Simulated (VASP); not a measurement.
# ZrO$_{2}$ (space group Pca2_1): computed properties

Calculation: r2SCAN meta-GGA, VASP's PBE PAW potentials (set 64) (plane waves; VASP 6.6.1).

* **space group**: Pca2_1 (29)
* **cell**: a = 5.285 Å, b = 5.077 Å, c = 5.103 Å, α = β = γ = 90.00°
* **volume per atom**: 11.41 Å³/atom
* **band gap (over mesh and band path)**: 4.37 eV
* **smallest direct gap (over mesh and band path)**: 4.50 eV
* **density**: 5.98 g/cm³

ZrO$_{2}$ is modelled in the orthorhombic space group Pca2₁ (No. 29), Pearson symbol oP12. Lattice parameters: a = 5.2851 Å, b = 5.0766 Å, c = 5.1025 Å, α = 90.00°, β = 90.00°, γ = 90.00°. Zr on 4a has 7 O at 2.041–2.266 Å. O1 on 4a sees 2 Zr at 2.131–2.146 Å and 2 Zr at 2.262–2.266 Å. O2 on 4a is surrounded by 1 Zr at 2.041 Å and 2 Zr at 2.157–2.164 Å (trigonal planar). (Neighbours: up to the widest gap in distance over summed covalent radii, below 1.35, at either atom; cation-cation and far metal-metal contacts left out.)

The structure comes from a computed database's ZrO2 entry (Pca2_1); how it stands against other phases isn't given here. It was relaxed first. Symmetry was kept, so distortions that lower it aren't found.
